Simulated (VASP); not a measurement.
Input of a VASP 6.6.1 run:

File INCAR:

```
SYSTEM = GaF
PREC = Accurate
ENCUT = 600
EDIFF = 1E-7
ISMEAR = -1
SIGMA = 0.05
LREAL = .FALSE.
LASPH = .TRUE.
NELM = 80
ALGO = Fast
ISIF = 3
LWAVE = .FALSE.
LCHARG = .FALSE.
GGA = OR
LUSE_VDW = .TRUE.
AGGAC = 0.0
IBRION = 2
NSW = 40
EDIFFG = -0.005
```

The input KPOINTS:

```
Automatic mesh
0
G
  9 9 9
  0 0 0
```

The input POSCAR:

```
GaF
1.0
    0.0000000000      2.5769602800      2.5769602800
    2.5769602800      0.0000000000      2.5769602800
    2.5769602800      2.5769602800      0.0000000000
Ga F
1 1
Direct
    0.2500000000      0.2500000000      0.2500000000
    0.0000000000      0.0000000000      0.0000000000
```

Potentials or basis: VASP PAW PBE potentials, release 64 (Ga_d, F).

Launch:

```sh
$ cat potpaw_PBE.64/Ga_d/POTCAR potpaw_PBE.64/F/POTCAR > POTCAR
$ mpirun -np 1 vasp_std > vasp.out
```

Problem. Predict the space group after relaxing (to 0.05 Å).

Solution. F-43m (No. 216).

Problem. Predict the band gap on the k mesh.

Solution. 2.49 eV, indirect (least direct gap 2.52 eV).

Final structure:
```xyz
2
Lattice="0.0000 2.8430 2.8430 2.8430 0.0000 2.8430 2.8430 2.8430 0.0000" Properties=species:S:1:pos:R:3 pbc="T T T"
Ga    1.4215    1.4215    1.4215
F     0.0000    0.0000    0.0000
```

Caveat: an odd mesh through Γ misses points on the zone boundary, where band edges often lie.

Timing: the optPBE-vdW cell relaxation behind this (2 atoms in its input) needed 13 min on one MPI rank of Intel Xeon Platinum 8259CL (Skylake/Cascade Lake). The host was shared with other jobs.
